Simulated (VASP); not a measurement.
# GdNi: structure and properties in VASP, part 10 of 14

Wanted: the relaxed cell of GdNi and its properties. The start is a cell from a database of measured crystal structures.

VASP 6.6.1, plane waves and PAW; the level of theory is named at each step.

Still holding for the runs below: The magnetic order is the lowest of the few collinear ones that converged above; longer or canted patterns were not tried. The k-mesh is coarse for a metal. A U on the itinerant d states of such a compound is hard to justify; it moves the bands at the Fermi level and favours large moments.

So far, largest spin moment in the PAW sphere (μB): step 2 (magnetic order: ferromagnetic) 7.01; step 3 (magnetic order: antiferromagnetic within the cell) 6.95; step 4 (magnetic order: antiferromagnetic, q = (0, 0, 1/2)) 6.96; step 6 (magnetic order: antiferromagnetic, q = (1/2, 1/2, 0)) 6.97; step 8 (full relaxation (PBEsol + U)) 7.01. The relaxed cell has a, b, c = 3.715, 10.228, 4.097 Å (conventional setting).

### 11. Bands along the symmetry lines (PBEsol + U)

Level of this step: PBEsol, DFT+U (Gd f 7 eV, Ni d 3 eV), spin-polarised from a ferromagnetic start; plane waves and PAW (Gd, Ni) (VASP).

The mesh alone shows little of the dispersion and can miss band extrema, so KPOINTS_OPT adds a path through the symmetry points after the self-consistent cycle.

The input, INCAR:

```
SYSTEM = GdNi
PREC = Accurate
ENCUT = 450
EDIFF = 1E-06
NELM = 150
ISMEAR = 1
SIGMA = 0.2
LREAL = .FALSE.
ALGO = Normal
GGA = PS
NBANDS = 53
ISPIN = 2
MAGMOM = 7.015 7.015 -0.051 -0.051
LDAU = .TRUE.
LDAUTYPE = 2
LDAUL = 3 2
LDAUU = 7 3
LDAUJ = 0 0
LDAUPRINT = 1
LASPH = .TRUE.
LMAXMIX = 6
AMIX = 0.2
BMIX = 1E-04
AMIX_MAG = 0.8
BMIX_MAG = 1E-04
LORBIT = 11
LWAVE = .FALSE.
LCHARG = .FALSE.
KPAR = 8
```

The input, POSCAR:

```
GdNi
1.0
    1.8576797553     -5.1141178439      0.0000000000
    1.8576797553      5.1141178439      0.0000000000
    0.0000000000      0.0000000000      4.0971833396
Gd Ni
2 2
Direct
    0.8615442117      0.1384557883      0.2500000000
    0.1384557883      0.8615442117      0.7500000000
    0.5719458817      0.4280541183      0.2500000000
    0.4280541183      0.5719458817      0.7500000000
```

The input, KPOINTS:

```
Automatic mesh
0
Gamma
6 6 5
0 0 0
```

The input, KPOINTS_OPT:

```
Line mode
16
Line-mode
Reciprocal
  0.00000000   0.00000000   0.00000000 GAMMA
  0.28298680   0.28298680   0.00000000 X

  0.28298680   0.28298680   0.00000000 X
  0.00000000   0.50000000   0.00000000 S

  0.00000000   0.50000000   0.00000000 S
  0.00000000   0.50000000   0.50000000 R

  0.00000000   0.50000000   0.50000000 R
  0.28298680   0.28298680   0.50000000 A

  0.28298680   0.28298680   0.50000000 A
  0.00000000   0.00000000   0.50000000 Z

  0.00000000   0.00000000   0.50000000 Z
  0.00000000   0.00000000   0.00000000 GAMMA

  0.00000000   0.00000000   0.00000000 GAMMA
 -0.50000000   0.50000000   0.00000000 Y

 -0.50000000   0.50000000   0.00000000 Y
 -0.28298680   0.71701320   0.00000000 X1

 -0.28298680   0.71701320   0.00000000 X1
 -0.28298680   0.71701320   0.50000000 A1

 -0.28298680   0.71701320   0.50000000 A1
 -0.50000000   0.50000000   0.50000000 T

 -0.50000000   0.50000000   0.50000000 T
 -0.50000000   0.50000000   0.00000000 Y

  0.00000000   0.00000000   0.50000000 Z
 -0.50000000   0.50000000   0.50000000 T
```

PAW data sets: Gd and Ni (PBE family, release 64).

Launch:

```
> mpirun -np 8 vasp_std
```

What it wrote:

```text
[... set-up lines as in an earlier step ...]
 entering main loop
       N       E                     dE             d eps       ncg     rms          rms(c)
DAV:   1     0.418694864138E+03    0.41869E+03   -0.16068E+04 13220   0.462E+03
DAV:   2     0.791578270656E+02   -0.33954E+03   -0.27698E+03 11408   0.481E+02
DAV:   3    -0.507669844561E+01   -0.84235E+02   -0.79138E+02 10348   0.173E+02
DAV:   4    -0.191311137581E+02   -0.14054E+02   -0.13783E+02 14936   0.695E+01
DAV:   5    -0.217840590236E+02   -0.26529E+01   -0.26365E+01 16267   0.249E+01    0.672E+01
DAV:   6    -0.326340104428E+02   -0.10850E+02   -0.10598E+01 13871   0.135E+02    0.498E+01
DAV:   7    -0.334494738365E+02   -0.81546E+00   -0.46330E+00 15624   0.334E+01    0.533E+01
DAV:   8    -0.333402522643E+02    0.10922E+00   -0.12830E+00 15691   0.669E+00    0.483E+01
DAV:   9    -0.337016385300E+02   -0.36139E+00   -0.50020E-01 14144   0.818E+00    0.434E+01
DAV:  10    -0.332935179643E+02    0.40812E+00   -0.20938E+00 13392   0.139E+01    0.224E+01
DAV:  11    -0.333171847437E+02   -0.23667E-01   -0.57639E-01 14504   0.700E+00    0.102E+01
DAV:  12    -0.332572067961E+02    0.59978E-01   -0.10939E-01 15784   0.267E+00    0.553E+00
DAV:  13    -0.332504494592E+02    0.67573E-02   -0.41725E-02 15088   0.158E+00    0.578E+00
DAV:  14    -0.332510359837E+02   -0.58652E-03   -0.10839E-02 15256   0.527E-01    0.459E+00
DAV:  15    -0.332507840655E+02    0.25192E-03   -0.12472E-03 15456   0.305E-01    0.287E+00
DAV:  16    -0.332505411721E+02    0.24289E-03   -0.51942E-04 16200   0.170E-01    0.153E+00
DAV:  17    -0.332505273438E+02    0.13828E-04   -0.25400E-04 15768   0.101E-01    0.613E-01
DAV:  18    -0.332504898974E+02    0.37446E-04   -0.13531E-04 15448   0.101E-01    0.178E-01
DAV:  19    -0.332504906181E+02   -0.72066E-06   -0.38948E-05 14640   0.338E-02    0.161E-01
DAV:  20    -0.332504913612E+02   -0.74311E-06   -0.67309E-06 11958   0.207E-02
   1 F= -.33250491E+02 E0= -.33251359E+02  d E =0.260321E-02  mag=    14.8676
 Start KPOINTS_OPT (optional k-point list driver)
k-point batch [1-39\192]
       N       E                     dE             ncg
DAV:   1     0.627593089003E+04   -0.43191E+05    13235
DAV:   2    -0.714871027353E+04   -0.13425E+05    11191
DAV:   3    -0.104313063309E+05   -0.32826E+04     9983
DAV:   4    -0.109969819008E+05   -0.56568E+03    14890
DAV:   5    -0.110889209430E+05   -0.91939E+02    15729
DAV:   6    -0.110987749489E+05   -0.98540E+01    15608
DAV:   7    -0.110996124916E+05   -0.83754E+00    15259
DAV:   8    -0.110996758690E+05   -0.63377E-01    14912
DAV:   9    -0.110996803951E+05   -0.45261E-02    14843
DAV:  10    -0.110996808696E+05   -0.47450E-03    13808
DAV:  11    -0.110996809094E+05   -0.39789E-04    10267
DAV:  12    -0.110996809159E+05   -0.65775E-05     7752
DAV:  13    -0.110996809167E+05   -0.80321E-06     5852
[...]
k-point batch [157-192\192]
       N       E                     dE             ncg
DAV:   1     0.105234768704E+05   -0.39072E+05    12213
DAV:   2    -0.187723901963E+04   -0.12401E+05    10289
DAV:   3    -0.492342691215E+04   -0.30462E+04     9108
DAV:   4    -0.545194331139E+04   -0.52852E+03    13464
DAV:   5    -0.555154195471E+04   -0.99599E+02    14426
DAV:   6    -0.556136657228E+04   -0.98246E+01    14219
DAV:   7    -0.556224837300E+04   -0.88180E+00    13704
DAV:   8    -0.556232200038E+04   -0.73627E-01    13542
DAV:   9    -0.556232699414E+04   -0.49938E-02    13208
DAV:  10    -0.556232755969E+04   -0.56555E-03    12632
DAV:  11    -0.556232760360E+04   -0.43908E-04     9032
DAV:  12    -0.556232761151E+04   -0.79090E-05     6296
DAV:  13    -0.556232761246E+04   -0.94755E-06     5056
```

Wall time 3.2 min (8 MPI ranks of Intel Xeon 6975P-C (Granite Rapids), shared host); peak memory 4.3 GiB.

OUTCAR, selected parts (step 11):

```text
   k-points           NKPTS =     39   k-points in BZ     NKDIM =     39   number of bands    NBANDS=     53

   NELECT =      56.0000    total number of electrons

atom =   1  type =  1  l = 3

 onsite density matrix

spin component  1

  0.9904  0.0000  0.0002 -0.0000 -0.0000  0.0000  0.0000
  0.0000  0.9906  0.0000 -0.0000  0.0000 -0.0000  0.0000
  0.0002  0.0000  0.9903  0.0000 -0.0000  0.0000 -0.0000
 -0.0000 -0.0000  0.0000  0.9908 -0.0000 -0.0003 -0.0000
 -0.0000  0.0000 -0.0000 -0.0000  0.9903 -0.0000 -0.0001
  0.0000 -0.0000  0.0000 -0.0003 -0.0000  0.9906  0.0000
  0.0000  0.0000 -0.0000 -0.0000 -0.0001  0.0000  0.9904

spin component  2

  0.0025 -0.0000  0.0006 -0.0000 -0.0000 -0.0000  0.0000
 -0.0000  0.0030 -0.0000 -0.0000  0.0000  0.0000 -0.0000
  0.0006 -0.0000  0.0023  0.0000 -0.0000 -0.0000 -0.0000
 -0.0000 -0.0000  0.0000  0.0024  0.0000 -0.0005 -0.0000
 -0.0000  0.0000 -0.0000  0.0000  0.0032  0.0000  0.0006
 -0.0000  0.0000 -0.0000 -0.0005  0.0000  0.0033  0.0000
  0.0000 -0.0000 -0.0000 -0.0000  0.0006  0.0000  0.0029

 occupancies and eigenvectors

  o =  0.0018  v =  0.0000  0.0000  0.0000  0.0000  0.0000  0.0000  0.0000 -0.6360 -0.0000  0.7717 -0.0000  0.0000 -0.0000  0.0000      0.0000  0.0000  0.0000  0.0000  0.0000  0.0000  0.0000  0.0000  0.0000  0.0000  0.0000  0.0000  0.0000  0.0000
  o =  0.0022  v =  0.0000  0.0000  0.0000  0.0000  0.0000  0.0000  0.0000 -0.0000 -0.0000  0.0000  0.9250 -0.0000  0.3799  0.0000      0.0000  0.0000  0.0000  0.0000  0.0000  0.0000  0.0000  0.0000  0.0000  0.0000  0.0000  0.0000  0.0000  0.0000
  o =  0.0024  v =  0.0000  0.0000  0.0000  0.0000  0.0000  0.0000  0.0000 -0.0000  0.0000 -0.0000 -0.0000 -0.6122 -0.0000  0.7907      0.0000  0.0000  0.0000  0.0000  0.0000  0.0000  0.0000  0.0000  0.0000  0.0000  0.0000  0.0000  0.0000  0.0000
  o =  0.0030  v =  0.0000  0.0000  0.0000  0.0000  0.0000  0.0000  0.0000  0.0000 -1.0000  0.0000 -0.0000  0.0000 -0.0000 -0.0000      0.0000  0.0000  0.0000  0.0000  0.0000  0.0000  0.0000  0.0000  0.0000  0.0000  0.0000  0.0000  0.0000  0.0000
  o =  0.0030  v =  0.0000  0.0000  0.0000  0.0000  0.0000  0.0000  0.0000  0.7717  0.0000  0.6360 -0.0000 -0.0000  0.0000  0.0000      0.0000  0.0000  0.0000  0.0000  0.0000  0.0000  0.0000  0.0000  0.0000  0.0000  0.0000  0.0000  0.0000  0.0000
  o =  0.0035  v =  0.0000  0.0000  0.0000  0.0000  0.0000  0.0000  0.0000 -0.0000 -0.0000 -0.0000 -0.3799  0.0000  0.9250  0.0000      0.0000  0.0000  0.0000  0.0000  0.0000  0.0000  0.0000  0.0000  0.0000  0.0000  0.0000  0.0000  0.0000  0.0000
  o =  0.0036  v =  0.0000  0.0000  0.0000  0.0000  0.0000  0.0000  0.0000  0.0000  0.0000 -0.0000  0.0000  0.7907 -0.0000  0.6122      0.0000  0.0000  0.0000  0.0000  0.0000  0.0000  0.0000  0.0000  0.0000  0.0000  0.0000  0.0000  0.0000  0.0000
  o =  0.9902  v =  0.6196  0.0000 -0.7849 -0.0000 -0.0000  0.0000 -0.0000  0.0000  0.0000  0.0000  0.0000  0.0000  0.0000  0.0000      0.0000  0.0000  0.0000  0.0000  0.0000  0.0000  0.0000  0.0000  0.0000  0.0000  0.0000  0.0000  0.0000  0.0000
  o =  0.9902  v = -0.0000 -0.0000  0.0000  0.0000 -0.9139  0.0000 -0.4060  0.0000  0.0000  0.0000  0.0000  0.0000  0.0000  0.0000      0.0000  0.0000  0.0000  0.0000  0.0000  0.0000  0.0000  0.0000  0.0000  0.0000  0.0000  0.0000  0.0000  0.0000
  o =  0.9904  v =  0.0000 -0.0000 -0.0000 -0.5823 -0.0000 -0.8130  0.0000  0.0000  0.0000  0.0000  0.0000  0.0000  0.0000  0.0000      0.0000  0.0000  0.0000  0.0000  0.0000  0.0000  0.0000  0.0000  0.0000  0.0000  0.0000  0.0000  0.0000  0.0000
  o =  0.9904  v = -0.0000 -0.0000 -0.0000  0.0000 -0.4060  0.0000  0.9139  0.0000  0.0000  0.0000  0.0000  0.0000  0.0000  0.0000      0.0000  0.0000  0.0000  0.0000  0.0000  0.0000  0.0000  0.0000  0.0000  0.0000  0.0000  0.0000  0.0000  0.0000
[...]
0.0000  0.8058  0.0000  0.0000  0.0000
  0.0000  0.0000  0.8520 -0.0000  0.0194
  0.0000  0.0000 -0.0000  0.8751 -0.0000
  0.0000  0.0000  0.0194 -0.0000  0.8423

spin component  2

  0.8777  0.0000  0.0000 -0.0000 -0.0000
  0.0000  0.8435  0.0000 -0.0000 -0.0000
  0.0000  0.0000  0.8615 -0.0000  0.0201
 -0.0000 -0.0000 -0.0000  0.8932 -0.0000
 -0.0000 -0.0000  0.0201 -0.0000  0.8609

 occupancies and eigenvectors

  o =  0.8058  v =  0.0000 -1.0000  0.0000 -0.0000 -0.0000  0.0000  0.0000  0.0000  0.0000  0.0000      0.0000  0.0000  0.0000  0.0000  0.0000  0.0000  0.0000  0.0000  0.0000  0.0000
  o =  0.8271  v =  0.0000 -0.0000 -0.6156 -0.0000  0.7881  0.0000  0.0000  0.0000  0.0000  0.0000      0.0000  0.0000  0.0000  0.0000  0.0000  0.0000  0.0000  0.0000  0.0000  0.0000
  o =  0.8411  v =  0.0000  0.0000  0.0000  0.0000  0.0000  0.0000 -0.0000 -0.7016  0.0000  0.7126      0.0000  0.0000  0.0000  0.0000  0.0000  0.0000  0.0000  0.0000  0.0000  0.0000
  o =  0.8435  v =  0.0000  0.0000  0.0000  0.0000  0.0000  0.0000  1.0000 -0.0000  0.0000  0.0000      0.0000  0.0000  0.0000  0.0000  0.0000  0.0000  0.0000  0.0000  0.0000  0.0000
  o =  0.8663  v =  1.0000  0.0000  0.0000  0.0000  0.0000  0.0000  0.0000  0.0000  0.0000  0.0000      0.0000  0.0000  0.0000  0.0000  0.0000  0.0000  0.0000  0.0000  0.0000  0.0000
  o =  0.8672  v =  0.0000 -0.0000 -0.7881 -0.0000 -0.6156  0.0000  0.0000  0.0000  0.0000  0.0000      0.0000  0.0000  0.0000  0.0000  0.0000  0.0000  0.0000  0.0000  0.0000  0.0000
  o =  0.8751  v =  0.0000  0.0000  0.0000 -1.0000 -0.0000  0.0000  0.0000  0.0000  0.0000  0.0000      0.0000  0.0000  0.0000  0.0000  0.0000  0.0000  0.0000  0.0000  0.0000  0.0000
  o =  0.8777  v =  0.0000  0.0000  0.0000  0.0000  0.0000  1.0000  0.0000  0.0000  0.0000  0.0000      0.0000  0.0000  0.0000  0.0000  0.0000  0.0000  0.0000  0.0000  0.0000  0.0000
  o =  0.8813  v =  0.0000  0.0000  0.0000  0.0000  0.0000  0.0000 -0.0000  0.7126 -0.0000  0.7016      0.0000  0.0000  0.0000  0.0000  0.0000  0.0000  0.0000  0.0000  0.0000  0.0000
  o =  0.8932  v =  0.0000  0.0000  0.0000  0.0000  0.0000  0.0000  0.0000 -0.0000 -1.0000 -0.0000      0.0000  0.0000  0.0000  0.0000  0.0000  0.0000  0.0000  0.0000  0.0000  0.0000

 E-fermi :   5.1371

 spin component 1
 k-point     1 :       0.0000    0.0000    0.0000
  band No.  band energies     occupation
    ...
     30       3.2624      1.00000
     31       3.4482      1.00000
     32       3.4878      1.00000
     33       3.6286      1.00000
     34       3.9060      1.00000
     35       5.8396     -0.00000
     36       6.0032     -0.00000
     37       6.1111     -0.00000
     38       6.8649     -0.00000
     39       7.1947     -0.00000
    ...

 k-point     2 :       0.1667   -0.0000    0.0000
  band No.  band energies     occupation
    ...
     31       3.3603      1.00000
     32       3.4942      1.00000
     33       3.7114      1.00000
     34       3.8347      1.00000
     35       4.9987      0.95700
     36       5.4952     -0.01480
     37       6.2021     -0.00000
     38       6.8936     -0.00000
     39       7.0167     -0.00000
     40       7.6913     -0.00000
    ...

  Total       -0.0684938     -0.0584708     -0.0812016      0.0000000      0.0000000      0.0000000
  in kB       -1.4096292     -1.2033523     -1.6711604      0.0000000      0.0000000      0.0000000
  external PRESSURE =      -1.4280473 kB  Pullay stress =       0.0000000 kB

 POSITION                                       TOTAL-FORCE (eV/Angst)
 -----------------------------------------------------------------------------------
      1.85768     -3.69796      1.02430         0.000000     -0.001606      0.000000
      1.85768      3.69796      3.07289         0.000000      0.001606      0.000000
      1.85768     -0.73588      1.02430         0.000000     -0.000484      0.000000
      1.85768      0.73588      3.07289         0.000000      0.000484     -0.000000
 -----------------------------------------------------------------------------------
    total drift:                                0.000000      0.000000     -0.000000

  FREE ENERGIE OF THE ION-ELECTRON SYSTEM (eV)
  ---------------------------------------------------
  free  energy   TOTEN  =       -33.2504913612 eV

  energy  without entropy=      -33.2530945754  energy(sigma->0) =      -33.25135910

 magnetization (x)
# of ion       s       p       d       f       tot
--------------------------------------------------
    1        0.007  -0.056   0.155   6.909   7.015
    2        0.007  -0.056   0.155   6.909   7.015
    3       -0.003   0.049  -0.096   0.000  -0.051
    4       -0.003   0.049  -0.096   0.000  -0.051
--------------------------------------------------
tot          0.006  -0.013   0.118  13.818  13.928

[... 8 parts as in an earlier step ...]

[... 13 further parts left out ...]
```

Spin-orbit coupling is off here; with elements this heavy it splits and shifts levels by tenths of an eV or more.

Numbers from this step:

* SCF cycles: 20
* bands: 53
* pressure: -0.1428 GPa

Spin up. Electronic bands along the path, in eV, zero at the Fermi level; # counts the bands kept:

```
          point    #25    #26    #27    #28    #29   #30   #31   #32
              Γ  -1.51  -1.23   0.70   0.87   0.97  1.73  2.06  2.24
0.47 of the way  -1.38  -1.28  -0.84   0.02   1.00  1.38  1.90  2.48
              X  -1.39  -1.26  -0.91  -0.58   0.02  0.92  2.00  2.79
0.47 of the way  -1.45  -1.36  -0.77  -0.50   0.01  0.84  1.75  2.62
              S  -1.49  -1.34  -0.73  -0.41   0.40  0.44  1.51  2.42
0.47 of the way  -1.39  -1.28  -0.76  -0.50  -0.09  0.94  1.17  1.81
              R  -1.28  -1.28   0.09   0.09   0.49  0.49  0.94  0.94
0.47 of the way  -1.30  -1.30  -0.13  -0.13   0.49  0.49  1.16  1.16
              A  -1.31  -1.31  -0.40  -0.40   0.56  0.56  1.36  1.36
0.53 of the way  -1.37  -1.37   0.08   0.08   0.60  0.60  0.82  0.82
              Z  -1.41  -1.41   0.25   0.25   0.82  0.82  0.94  0.94
0.53 of the way  -1.37  -1.25  -0.08   0.76   0.97  1.03  1.45  1.88
              Γ  -1.51  -1.23   0.70   0.87   0.97  1.73  2.06  2.24
0.53 of the way  -1.52  -1.29   0.39   0.75   1.00  2.08  2.08  2.59
              Y  -1.61  -1.34   0.19   0.67   1.01  1.94  2.22  2.24
0.47 of the way  -1.54  -1.36   0.19   0.38   0.44  1.62  1.92  2.23
             X1  -1.39  -1.26  -0.91  -0.58   0.02  0.92  2.00  2.79
0.47 of the way  -1.50  -1.49  -0.95  -0.24   0.13  0.72  1.24  2.33
             A1  -1.31  -1.31  -0.40  -0.40   0.56  0.56  1.36  1.36
0.47 of the way  -1.52  -1.52  -0.89  -0.89   1.22  1.22  1.93  1.93
              T  -1.71  -1.71  -0.40  -0.40   1.75  1.75  1.92  1.92
0.53 of the way  -1.61  -1.54  -0.10   0.10   1.06  2.32  2.42  2.83
              Y  -1.61  -1.34   0.19   0.67   1.01  1.94  2.22  2.24
      jump to Z  -1.41  -1.41   0.25   0.25   0.82  0.82  0.94  0.94
0.47 of the way  -1.62  -1.62  -0.10  -0.10   1.22  1.22  1.28  1.28
              T  -1.71  -1.71  -0.40  -0.40   1.75  1.75  1.92  1.92
```

Of the projections kept (Gd, Ni), the largest for each band there; the rest of the weight can lie on other orbitals:

| point | #25 | #26 | #27 | #28 | #29 | #30 | #31 | #32 |
| --- | --- | --- | --- | --- | --- | --- | --- | --- |
| Γ | Ni 0.88 | Ni 0.98 | Ni 0.65 | Gd 0.63 | Ni 0.60 | Gd 0.58 | Gd 0.59 | Gd 0.95 |
| X | Ni 0.97 | Ni 0.91 | Ni 0.87 | Gd 0.65 | Ni 0.52 | Gd 0.58 | Gd 0.52 | Gd 0.58 |
| S | Ni 0.95 | Ni 0.99 | Ni 0.77 | Gd 0.64 | Ni 0.52 | Ni 0.59 | Gd 0.52 | Gd 0.64 |
| R | Ni 0.93 | Ni 0.93 | Ni 0.61 | Ni 0.61 | Ni 0.52 | Ni 0.52 | Gd 0.53 | Gd 0.53 |
| A | Ni 0.89 | Ni 0.89 | Ni 0.63 | Ni 0.63 | Ni 0.53 | Ni 0.53 | Ni 0.55 | Ni 0.55 |
| Z | Ni 0.95 | Ni 0.95 | Ni 0.58 | Ni 0.58 | Gd 0.64 | Gd 0.64 | Ni 0.56 | Ni 0.56 |

Spin down. The electronic bands at the labelled points (eV, zero at the Fermi level; # counts the bands kept):

```
          point     #9    #10    #11    #12    #13    #14   #15   #16
              Γ  -1.77  -1.67  -1.46  -1.39   1.13   1.57  1.59  2.39
0.47 of the way  -1.81  -1.72  -1.56  -1.00  -0.51   0.66  1.53  2.08
              X  -1.60  -1.58  -1.42  -1.09  -0.58   0.10  0.49  1.55
0.47 of the way  -1.61  -1.57  -1.43  -1.42  -0.40   0.17  0.49  1.42
              S  -1.77  -1.63  -1.48  -1.46  -0.34   0.24  0.89  0.96
0.47 of the way  -1.61  -1.51  -1.48  -1.29  -0.26   0.07  0.49  1.67
              R  -1.67  -1.67  -1.26  -1.26   0.59   0.59  1.17  1.17
0.47 of the way  -1.67  -1.67  -1.26  -1.26   0.40   0.40  1.16  1.16
              A  -1.69  -1.69  -1.24  -1.24   0.12   0.12  1.22  1.22
0.53 of the way  -1.79  -1.79  -1.31  -1.31   0.75   0.75  1.17  1.17
              Z  -1.77  -1.77  -1.41  -1.41   0.73   0.73  1.55  1.55
0.53 of the way  -1.84  -1.68  -1.47  -0.96   0.33   1.37  1.63  1.69
              Γ  -1.77  -1.67  -1.46  -1.39   1.13   1.57  1.59  2.39
0.53 of the way  -1.82  -1.81  -1.52  -1.48   0.86   1.32  1.66  2.65
              Y  -1.86  -1.85  -1.64  -1.50   0.73   1.19  1.60  2.37
0.47 of the way  -1.91  -1.57  -1.51  -1.49   0.85   0.88  1.00  2.06
             X1  -1.60  -1.58  -1.42  -1.09  -0.58   0.10  0.49  1.55
0.47 of the way  -1.59  -1.53  -1.47  -1.21  -0.75   0.30  0.77  1.35
             A1  -1.69  -1.69  -1.24  -1.24   0.12   0.12  1.22  1.22
0.47 of the way  -1.81  -1.81  -1.35  -1.35  -0.54  -0.54  1.79  1.79
              T  -1.83  -1.83  -1.79  -1.79  -0.09  -0.09  2.34  2.34
0.53 of the way  -1.99  -1.96  -1.67  -1.56   0.36   0.44  1.56  2.85
              Y  -1.86  -1.85  -1.64  -1.50   0.73   1.19  1.60  2.37
      jump to Z  -1.77  -1.77  -1.41  -1.41   0.73   0.73  1.55  1.55
0.47 of the way  -1.78  -1.78  -1.57  -1.57   0.33   0.33  1.86  1.86
              T  -1.83  -1.83  -1.79  -1.79  -0.09  -0.09  2.34  2.34
```

Of the projections kept (Gd, Ni), the largest for each band there; the rest of the weight can lie on other orbitals:

```
point       #9      #10      #11      #12      #13      #14      #15      #16
    Γ  Ni 0.99  Ni 0.98  Ni 0.98  Ni 0.85  Ni 0.56  Ni 0.59  Gd 0.67  Gd 0.65
    X  Ni 0.99  Ni 0.98  Ni 0.97  Ni 0.86  Ni 0.80  Gd 0.61  Gd 0.52  Gd 0.60
    S  Ni 0.97  Ni 0.99  Ni 0.96  Ni 0.99  Ni 0.68  Gd 0.59  Ni 0.60  Gd 0.55
    R  Ni 0.97  Ni 0.97  Ni 0.92  Ni 0.92  Ni 0.56  Ni 0.56  Gd 0.58  Gd 0.58
    A  Ni 0.97  Ni 0.97  Ni 0.89  Ni 0.89  Ni 0.57  Ni 0.57  Gd 0.62  Gd 0.62
    Z  Ni 0.98  Ni 0.98  Ni 0.96  Ni 0.96  Ni 0.59  Ni 0.59  Gd 0.66  Gd 0.66
```

There is no gap at this level.

(Part 10 of 14 ends here.)

[Lines on the potential files, build, host, timing and source positions are cut from VASP's logs without a mark.]

[Logs are printed without paths, hosts, clocks, repeated set-up lines and the standing remarks that a program may print on its own settings, such as how far it seeks lower states.]

[Hosts, paths, dates, database ids (printed as entryN), source tags and the programs' standing remarks are cut or masked in the printed files.]

[A measured line is paired with the nearest computed mode of its activity, which favours agreement.]

[In band tables of VASP the shares of atoms and orbitals are scaled to a sum of 1 inside the atoms' spheres.]
